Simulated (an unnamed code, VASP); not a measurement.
**PPt in VASP and in the unnamed code**

File INCAR:

```
SYSTEM = PPt
  PREC = Accurate
  ENCUT = 600
  EDIFF = 1E-6
  ISMEAR = 1
  SIGMA = 0.1791
  LREAL = .FALSE.
  LASPH = .TRUE.
  NELM = 100
  ALGO = Normal
  ISIF = 3
  LWAVE = .FALSE.
  LCHARG = .FALSE.
  GGA = PE
  IBRION = 2
  NSW = 60
  EDIFFG = -0.01
```

The input KPOINTS:

```
regular mesh
0
G
  6 6 6
  0 0 0
```

POSCAR

```
PPt
1.0
    0.0000000000      2.5668490000      2.5668490000
    2.5668490000      0.0000000000      2.5668490000
    2.5668490000      2.5668490000      0.0000000000
P Pt
1 1
Direct
    0.0000000000      0.0000000000      0.0000000000
    0.5000000000      0.5000000000      0.5000000000
```

Input for the unnamed code:

```yaml
crystal:
  lattice:
    - [0.0, 2.566849, 2.566849]
    - [2.566849, 0.0, 2.566849]
    - [2.566849, 2.566849, 0.0]
  atoms:
    - { symbol: P, position: [0.0, 0.0, 0.0] }
    - { symbol: Pt, position: [0.5, 0.5, 0.5] }
  symmetry: { tolerance: 0.0003 }
kpoints:
  mp_grid: { grid: [6, 6, 6], shift: [0, 0, 0] }
magnetization:
  spin_polarized: false
scf:
  occupations: { method: cold, width: 0.1791 }
  initial_density: { chi_scale: 0.0 }
  n_extra_bands: 2
  lower_state_search: "off"
hamiltonian:
  pseudopotentials: { kind: paw }
  xc: pbe
basis:
  ecutwfc: 420
output:
  forces: true
  stress: true
  eigenvalues: true
  write_density: true
  write_potential: true
  elf: true
  volumetric_format: npy
relax:
  max_steps: 40
  cell: {}
```

The cell was built by a generator and needn't be a form met in nature.

Alike in both runs: task relaxation of cell and atoms; functional PBE; k mesh 6 × 6 × 6; no spin polarisation.

|  | VASP | unnamed code |
| --- | --- | --- |
| version | VASP 6.6.1 | unnamed code |
| potentials or method | VASP PAW PBE potentials, release 64 (P, Pt) | PAW plane waves |
| plane-wave cutoff (eV) | 600 | 420 |
| occupations | methfessel-paxton of order 1, width 0.1791 eV | cold, width 0.1791 eV |
| valence electrons in the cell | 15 | 23 |

```tsv
	VASP	unnamed code	unnamed code less VASP
gap on the k mesh at the Fermi level, each at its own relaxed structure (eV)	none	none	-
relaxed volume (Å³/atom)	15.77	15.78	+0.011
relaxed cell length with the largest relative difference (Å)	3.547	3.548	+0.0008
energy change over the relaxation (meV/atom)	-39	-38	+0.7
```

A gap of «none» marks a metal or a gap that the smearing closes. The two sets of potentials don't hold the same shells in valence.

Spin-orbit coupling is left out, which matters for the levels of Pt.
